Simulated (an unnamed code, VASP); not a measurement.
# Cross-check of CrO2 (1T-CrO2 bilayer, AA) between VASP and the unnamed code, part 2 of 2

Aim: how closely do two programs agree when they are given the same cell, functional and k mesh? Of the first pair: The structure shown is the start of the unnamed-code relaxation below; VASP solves that cell, so the two are compared at the walk's first step.

VASP 6.6.1 and the unnamed code.

So far: Starting point; the unnamed code: relaxation, PBE with D3(BJ).

## (3) VASP: single point, PBE with D3(BJ), start cell, pair 1

Level of this step: PBE with D3(BJ), spin-polarised from a ferromagnetic start; plane waves and PAW (O, Cr_pv) (VASP).

The same cell, functional, mesh and smearing now go to VASP, with its own data sets.

Lines of VASP's logs that name or quote its potential files are left out.

Contents of INCAR:

```
SYSTEM = CrO2
PREC = Accurate
ENCUT = 520
EDIFF = 1E-06
NELM = 200
ISMEAR = -1
SIGMA = 0.05
LREAL = .FALSE.
ALGO = Normal
GGA = PE
IVDW = 12
NBANDS = 35
ISPIN = 2
MAGMOM = -0.05 -0.05 -0.05 -0.05 1.74 1.74
LASPH = .TRUE.
LMAXMIX = 4
LORBIT = 11
LWAVE = .FALSE.
LCHARG = .FALSE.
ISIF = 2
LDIPOL = .TRUE.
IDIPOL = 3
DIPOL = 0.5 0.5 0.5
LVHAR = .TRUE.
GGA_COMPAT = .FALSE.
NELMDL = -8
KPAR = 2
```

Contents of POSCAR:

```
CrO2
1.0
    2.7837530000      0.0000000000      0.0000000000
   -1.3918770000      2.4108010000      0.0000000000
    0.0000000000      0.0000000000     45.3814340000
O Cr
4 2
Direct
    0.6666668370      0.3333331951      0.4208769604
    0.3333335222      0.6666668049      0.4680486077
    0.6666668370      0.3333331951      0.5319513923
    0.3333335222      0.6666668049      0.5791230396
    0.0000000000      0.0000000000      0.4444627951
    0.0000000000      0.0000000000      0.5555372270
```

Contents of KPOINTS:

```
Automatic mesh
0
Gamma
12 12 1
0 0 0
```

The projector-augmented-wave data sets are O and Cr_pv (PBE family, release 64).

Run with:

```console
$ mpirun -np 2 vasp_std
```

Numbers of over 12 decimals in the logs are rounded to 6 here.

The log of the run:

```text
[banner, memory and clock lines left out]
running    2 mpi-ranks, on    1 nodes
 distrk:  each k-point on    1 cores,    2 groups
 distr:  one band on    1 cores,    1 groups

 POSCAR found type information on POSCAR O Cr
 POSCAR found :  2 types and       6 ions
 LDA part: xc-table for (Slater+PW92), standard interpolation
 POSCAR, INCAR and KPOINTS ok, starting setup
 FFT: planning ... GRIDC
 FFT: planning ... GRID_SOFT
 FFT: planning ... GRID
 WAVECAR not read
 entering main loop
       N       E                     dE             d eps       ncg     rms          rms(c)
DAV:   1     0.459857695192E+03    0.45986E+03   -0.24317E+04  3268   0.111E+03
DAV:   2     0.406778908542E+01   -0.45579E+03   -0.42998E+03  3268   0.314E+02
DAV:   3    -0.630019731095E+02   -0.67070E+02   -0.65866E+02  3282   0.120E+02
DAV:   4    -0.645078109133E+02   -0.15058E+01   -0.14996E+01  3057   0.197E+01
DAV:   5    -0.645392685730E+02   -0.31458E-01   -0.31435E-01  3544   0.264E+00
DAV:   6    -0.645400654287E+02   -0.79686E-03   -0.79683E-03  3394   0.383E-01
DAV:   7    -0.645401032009E+02   -0.37772E-04   -0.37772E-04  3889   0.692E-02
DAV:   8    -0.645401036742E+02   -0.47331E-06   -0.47348E-06  2890   0.913E-03    0.407E+01
DAV:   9    -0.657731011256E+02   -0.12330E+01   -0.10966E+02  3156   0.967E+01    0.553E+01
DAV:  10    -0.527782329921E+02    0.12995E+02   -0.11202E+02  3165   0.114E+02    0.196E+01
DAV:  11    -0.478971914340E+02    0.48810E+01   -0.11635E+01  2905   0.279E+01    0.833E+00
DAV:  12    -0.483787945531E+02   -0.48160E+00   -0.17353E+00  3124   0.826E+00    0.575E+00
DAV:  13    -0.485502239628E+02   -0.17143E+00   -0.18278E-01  3088   0.253E+00    0.436E+00
DAV:  14    -0.487479520436E+02   -0.19773E+00   -0.28244E-01  2987   0.481E+00    0.237E+00
[...]
DAV:  35    -0.489773421877E+02   -0.56896E-03   -0.33797E-06  2275   0.136E-02    0.629E-03
DAV:  36    -0.489774275813E+02   -0.85394E-04   -0.81989E-07  1985   0.816E-03    0.137E-03
DAV:  37    -0.489774485960E+02   -0.21015E-04   -0.22144E-07  1858   0.238E-03    0.115E-03
DAV:  38    -0.489774588778E+02   -0.10282E-04   -0.28728E-07  1964   0.295E-03    0.853E-04
DAV:  39    -0.489774646300E+02   -0.57521E-05   -0.18582E-07  1901   0.166E-03    0.675E-04
DAV:  40    -0.489774668816E+02   -0.22516E-05   -0.74226E-08  1762   0.814E-04    0.222E-04
DAV:  41    -0.489774681755E+02   -0.12939E-05   -0.36184E-08  1676   0.591E-04    0.176E-04
DAV:  42    -0.489774686829E+02   -0.50746E-06   -0.11995E-08  1672   0.327E-04
   1 F= -.49763815E+02 E0= -.49748166E+02  d E =-.312996E-01  mag=     4.0000
```

Parts of OUTCAR (step 3):

```text
ion  position               nearest neighbor table
   1  0.667  0.333  0.421-   5 1.93   5 1.93   5 1.93
   2  0.333  0.667  0.468-   5 1.93   5 1.93   5 1.93
   3  0.667  0.333  0.532-   6 1.93   6 1.93   6 1.93
   4  0.333  0.667  0.579-   6 1.93   6 1.93   6 1.93
   5  0.000  0.000  0.444-   2 1.93   1 1.93   2 1.93   2 1.93   1 1.93   1 1.93
   6  0.000  0.000  0.556-   4 1.93   3 1.93   4 1.93   4 1.93   3 1.93   3 1.93

  LATTYP: Found a hexagonal cell.
 ALAT       =     2.7837530000
 C/A-ratio  =    16.3022487987

 Subroutine GETGRP returns: Found 12 space group operations
 (whereof 12 operations were pure point group operations)

The static configuration has the point symmetry D_3d.

 Found     19 irreducible k-points:

   k-points           NKPTS =     19   k-points in BZ     NKDIM =     19   number of bands    NBANDS=     35

   dimension x,y,z NGX =    24 NGY =   24 NGZ =  350
   dimension x,y,z NGXF=    48 NGYF=   48 NGZF=  700

   ENCUT  =  520.0 eV  38.22 Ry    6.18 a.u.   5.18  5.18 84.38*2*pi/ulx,y,z

   NELECT =      48.0000    total number of electrons

 k-points in reciprocal lattice and weights: Automatic mesh
   0.00000000  0.00000000  0.00000000       0.007
   0.08333333  0.00000000  0.00000000       0.042
   0.16666667  0.00000000  0.00000000       0.042
   0.25000000  0.00000000  0.00000000       0.042
   0.33333333  0.00000000  0.00000000       0.042
   0.41666667 -0.00000000  0.00000000       0.042
   0.50000000  0.00000000  0.00000000       0.021
   0.08333333  0.08333333  0.00000000       0.042
   0.16666667  0.08333333  0.00000000       0.083
[...]
0.33333333  0.25000000  0.00000000       0.083
   0.33333333  0.33333333  0.00000000       0.014

 dipolmoment           0.000000      0.000000     -0.000006 electrons x Angstroem

 average (electrostatic) potential at core
       1 -80.3597       2 -80.3683       3 -80.3683       4 -80.3599       5 -82.4243
       6 -82.4244

 E-fermi :  -4.8807

 spin component 1
 k-point     1 :       0.0000    0.0000    0.0000
  band No.  band energies     occupation
    ...
     22      -6.4197      1.00000
     23      -6.3212      1.00000
     24      -6.3212      1.00000
     25      -6.3201      1.00000
     26      -6.3201      1.00000
     27      -4.7076      0.03040
     28      -4.5575      0.00156
     29      -1.6923      0.00000
     30      -1.6923      0.00000
     31      -1.6783      0.00000
    ...

 k-point     2 :       0.0833    0.0000    0.0000
  band No.  band energies     occupation
    ...
     22      -6.8189      1.00000
     23      -5.9478      1.00000
     24      -5.9404      1.00000
     25      -5.7942      1.00000
     26      -5.7899      1.00000
     27      -4.6730      0.01547
     28      -4.5167      0.00069
     29      -1.8879      0.00000
     30      -1.8768      0.00000
     31      -1.7253      0.00000
    ...

 k-point     3 :       0.1667    0.0000    0.0000
  band No.  band energies     occupation
    ...
     22      -6.5959      1.00000
     23      -5.8202      1.00000
     24      -5.7990      1.00000
     25      -5.3475      0.99991
     26      -5.3412      0.99990
     27      -4.6120      0.00462
     28      -4.4625      0.00023
     29      -2.3021      0.00000
     30      -2.2207      0.00000
     31      -1.7905      0.00000
    ...

 k-point     4 :       0.2500    0.0000    0.0000
  band No.  band energies     occupation
    ...
     22      -6.6606      1.00000
     23      -5.8325      1.00000
     24      -5.7841      1.00000
     25      -5.1187      0.99150
     26      -5.1101      0.98994
     27      -4.5978      0.00348
     28      -4.4830      0.00035
     29      -2.4899      0.00000
     30      -2.3309      0.00000
     31      -1.8183      0.00000
    ...

 k-point     5 :       0.3333    0.0000    0.0000
  band No.  band energies     occupation
    ...
     22      -7.0418      1.00000
     23      -5.8964      1.00000
     24      -5.8386      1.00000
     25      -5.1188      0.99152
     26      -5.1112      0.99016
     27      -4.6536      0.01054
     28      -4.5796      0.00242
     29      -2.2766      0.00000
     30      -2.1144      0.00000
     31      -1.7785      0.00000
    ...

 k-point     6 :       0.4167   -0.0000    0.0000
  band No.  band energies     occupation
    ...
     22      -7.3724      1.00000
     23      -6.0178      1.00000
     24      -5.9619      1.00000
     25      -5.2439      0.99930
     26      -5.2409      0.99926
     27      -4.7215      0.03979
     28      -4.6862      0.02003
     29      -1.9326      0.00000
     30      -1.8377      0.00000
     31      -1.7135      0.00000
    ...

 Edisp (eV)   -0.78635

  Total       2.32527     2.32527    -5.60115    -0.00000     0.00000     0.00000
  in kB      12.23246    12.23246   -29.46577    -0.00000     0.00000     0.00000
  external pressure =       -1.67 kB  Pullay stress =        0.00 kB

  energy-cutoff  :      520.00
  volume of cell :      304.56
      direct lattice vectors                 reciprocal lattice vectors
     2.783753000  0.000000000  0.000000000     0.359227273  0.207400022  0.000000000
    -1.391877000  2.410801000  0.000000000     0.000000000  0.414799894  0.000000000
     0.000000000  0.000000000 45.381434000     0.000000000  0.000000000  0.022035443

 POSITION                                       TOTAL-FORCE (eV/Angst)
 -----------------------------------------------------------------------------------
      1.39188      0.80360     19.10000        -0.000000     -0.000000      1.221616
      0.00000      1.60720     21.24072         0.000000     -0.000000     -1.201588
      1.39188      0.80360     24.14072         0.000000      0.000000      1.201588
      0.00000      1.60720     26.28143         0.000000      0.000000     -1.221616
      0.00000      0.00000     20.17036        -0.000000     -0.000000      0.040628
      0.00000      0.00000     25.21108        -0.000000      0.000000     -0.040628
 -----------------------------------------------------------------------------------
    total drift:                               -0.002214     -0.000000     -0.001805

  FREE ENERGIE OF THE ION-ELECTRON SYSTEM (eV)
  ---------------------------------------------------
  free  energy   TOTEN  =       -49.7638153886 eV

  energy  without entropy=      -49.7325157577  energy(sigma->0) =      -49.74816557

 vacuum level on the upper side and lower side of the slab         2.386         2.387

 total charge
# of ion       s       p       d       tot
------------------------------------------
    1        1.586   3.393   0.000   4.979
    2        1.587   3.393   0.000   4.980
    3        1.587   3.393   0.000   4.980
    4        1.586   3.393   0.000   4.979
    5        0.359   6.460   4.086  10.905
    6        0.359   6.460   4.086  10.905
--------------------------------------------------
tot          7.063  26.492   8.171  41.726

 magnetization (x)
# of ion       s       p       d       tot
------------------------------------------
    1        0.001  -0.018   0.000  -0.016
    2        0.001  -0.019   0.000  -0.018
    3        0.001  -0.019   0.000  -0.018
    4        0.001  -0.018   0.000  -0.016
    5        0.021   0.020   1.938   1.978
    6        0.021   0.020   1.938   1.978
--------------------------------------------------
tot          0.047  -0.034   3.876   3.888

[... 6 further parts left out ...]
```

## (4) Comparison

Known differences besides the potentials themselves: VASP starts from the moments at which the unnamed code ended; the unnamed code cuts the interaction across the vacuum, VASP repeats the sheet with a dipole correction (LDIPOL); the data sets hold 52 valence electrons in the unnamed code (on its default PAW (the set named soft_2) files) and 48 in VASP; the cutoff is 420 eV in the unnamed code and 520 eV in VASP. Total energies have different zeros and are not compared.

Forces (eV/Å; atoms numbered as in POSCAR):

```tsv
atom	unnamed code x, y, z	VASP x, y, z
O1	0.000, 0.000, 1.296	0.000, 0.000, 1.222
O2	0.000, 0.000, -1.277	0.000, 0.000, -1.202
O3	0.000, 0.000, 1.277	0.000, 0.000, 1.202
O4	0.000, 0.000, -1.296	0.000, 0.000, -1.222
Cr5	0.000, 0.000, 0.042	0.000, 0.000, 0.041
Cr6	0.000, 0.000, -0.042	0.000, 0.000, -0.041
```

The forces differ by 35 meV/Å r.m.s., which is 6.2 % of the r.m.s. force of 0.571 eV/Å (both taken over all components). Moments aren't recorded for both runs of this pair, so they may hold unlike magnetic states. Where the cell holds vacuum, a pressure given here is an average over it and none of the material.

## (5) the unnamed code: relaxation, PBE with D3(BJ)

This run makes the geometry at which the two programs are then compared.

The structure compared here is the end of the unnamed-code relaxation.

This is the run of step 2 again, met here at its other cell.

## (6) VASP: single point, PBE with D3(BJ), relaxed cell, pair 2

The same cell, functional, mesh and smearing now go to VASP, with its own data sets.

INCAR is that of step 3.

Contents of POSCAR:

```
CrO2
1.0
    2.8814207235      0.0000000000      0.0000000000
   -1.4407103617      2.4953835455      0.0000000000
    0.0000000000      0.0000000000     45.3814341717
O Cr
4 2
Direct
    0.6666666667      0.3333333333      0.4289859390
    0.3333333333      0.6666666667      0.4709436826
    0.6666666667      0.3333333333      0.5290563174
    0.3333333333      0.6666666667      0.5710140610
    0.0000000000      0.0000000000      0.4499842498
    0.0000000000      0.0000000000      0.5500157502
```

KPOINTS is that of step 3.

Run with:

```console
$ mpirun -np 2 vasp_std
```

The log of the run:

```text
[... set-up lines as in an earlier step ...]
 entering main loop
       N       E                     dE             d eps       ncg     rms          rms(c)
DAV:   1     0.461109165056E+03    0.46111E+03   -0.23867E+04  3252   0.110E+03
DAV:   2     0.524789937567E+01   -0.45586E+03   -0.43011E+03  3338   0.311E+02
DAV:   3    -0.632148751648E+02   -0.68463E+02   -0.67217E+02  3279   0.120E+02
DAV:   4    -0.647363193423E+02   -0.15214E+01   -0.15162E+01  3093   0.199E+01
[...]
DAV:  39    -0.493666813225E+02   -0.34747E-05   -0.58047E-08  1733   0.152E-03    0.288E-04
DAV:  40    -0.493666846695E+02   -0.33470E-05   -0.93728E-08  1789   0.826E-04    0.152E-04
DAV:  41    -0.493666852644E+02   -0.59498E-06   -0.21567E-08  1708   0.405E-04
   1 F= -.50150377E+02 E0= -.50136389E+02  d E =-.279764E-01  mag=     4.0000
```

Hardware: 2 MPI ranks of Intel Xeon 6975P-C (Granite Rapids), shared host.

From OUTCAR (step 6):

```text
 Edisp (eV)   -0.78369

  Total       0.41007     0.41007     0.15393     0.00000    -0.00000     0.00000
  in kB       2.01349     2.01349     0.75580     0.00000    -0.00000     0.00000
  external pressure =        1.59 kB  Pullay stress =        0.00 kB

 POSITION                                       TOTAL-FORCE (eV/Angst)
 -----------------------------------------------------------------------------------
      1.44071      0.83179     19.46800         0.000000      0.000000     -0.068627
     -0.00000      1.66359     21.37210         0.000000      0.000000      0.070176
      1.44071      0.83179     24.00933        -0.000000      0.000000     -0.070176
     -0.00000      1.66359     25.91344        -0.000000      0.000000      0.068627
      0.00000      0.00000     20.42093         0.000000      0.000000     -0.001041
      0.00000      0.00000     24.96050         0.000000     -0.000000      0.001041
 -----------------------------------------------------------------------------------
    total drift:                               -0.000000      0.000000     -0.000000

  FREE ENERGIE OF THE ION-ELECTRON SYSTEM (eV)
  ---------------------------------------------------
  free  energy   TOTEN  =       -50.1503767606 eV

  energy  without entropy=      -50.1224003934  energy(sigma->0) =      -50.13638858

 magnetization (x)
# of ion       s       p       d       tot
------------------------------------------
    1        0.000  -0.056   0.000  -0.056
    2       -0.000  -0.059   0.000  -0.059
    3       -0.000  -0.059   0.000  -0.059
    4        0.000  -0.056   0.000  -0.056
    5        0.027   0.020   2.020   2.067
    6        0.027   0.020   2.020   2.067
--------------------------------------------------
tot          0.054  -0.190   4.039   3.904

[... 1 part as in an earlier step ...]

[... 2 further parts left out ...]
[key lines of the parts left out:]
E-fermi :  -4.8635
```

## (7) Side by side

What differs besides the data sets and the points named for the pairs above, as far as they apply: the data sets hold 52 valence electrons in the unnamed code (on its default PAW (the set named soft_2) files) and 48 in VASP; site moments are counted in spheres of each program's own size. Total energies have different zeros and are not compared.

Compared:

```tsv
quantity	unnamed code	VASP	difference
total moment (μB)	4.00	4.00	0.00
moment on Cr6 (μB)	1.74	2.07	-0.33
moment on Cr5 (μB)	1.74	2.07	-0.33
moment on O2 (μB)	-0.05	-0.06	+0.01
moment on O3 (μB)	-0.05	-0.06	+0.01
moment on O4 (μB)	-0.05	-0.06	+0.01
moment on O1 (μB)	-0.05	-0.06	+0.01
```

Forces (eV/Å; atoms numbered as in POSCAR):

```tsv
atom	unnamed code x, y, z	VASP x, y, z
O1	0.000, 0.000, 0.000	0.000, 0.000, -0.069
O2	0.000, 0.000, 0.000	0.000, 0.000, 0.070
O3	0.000, 0.000, 0.000	0.000, 0.000, -0.070
O4	0.000, 0.000, 0.000	0.000, 0.000, 0.069
Cr5	0.000, 0.000, 0.000	0.000, 0.000, -0.001
Cr6	0.000, 0.000, 0.000	0.000, 0.000, 0.001
```

The forces differ by 33 meV/Å r.m.s., where the r.m.s. force is 0.000 eV/Å in the unnamed code and 0.033 eV/Å in VASP: the atoms lie near their places of rest in the unnamed code, so a percentage would say little (all taken over all components). Where the cell holds vacuum, a pressure given here is an average over it and none of the material.

## (8) Summary of results

```yaml
r_m_s_force_difference_single_point_pbe_with_d3_bj_start_cell_pair_1: 6.2 % of the r.m.s. force
r_m_s_force_difference_single_point_pbe_with_d3_bj_relaxed_cell_pair_2: 33 meV/Å
```

In words: The r.m.s. force difference is 33 meV/Å (single point, PBE with D3(BJ), relaxed cell, pair 2), beyond the 12 meV/Å picked in this series as the mark of a large difference. The data sets hold unlike numbers of valence electrons (52 in the unnamed code and 48 in VASP), so part of the differences may come from the potentials. What causes the difference of the single point, PBE with D3(BJ), start cell, pair 1 pair stays open here. What causes the difference of the single point, PBE with D3(BJ), relaxed cell, pair 2 pair stays open here. How closely two codes agree says nothing of how well the functional describes the real material.

[Lines on the potential files, build, host, timing and source positions are cut from VASP's logs without a mark.]

[Logs are printed without paths, hosts, clocks, repeated set-up lines and the standing remarks that a program may print on its own settings, such as how far it seeks lower states.]

[Hosts, paths, dates, database ids (printed as entryN), source tags and the programs' standing remarks are cut or masked in the printed files.]

[VASP runs that did not converge can be left out without a line of their own.]
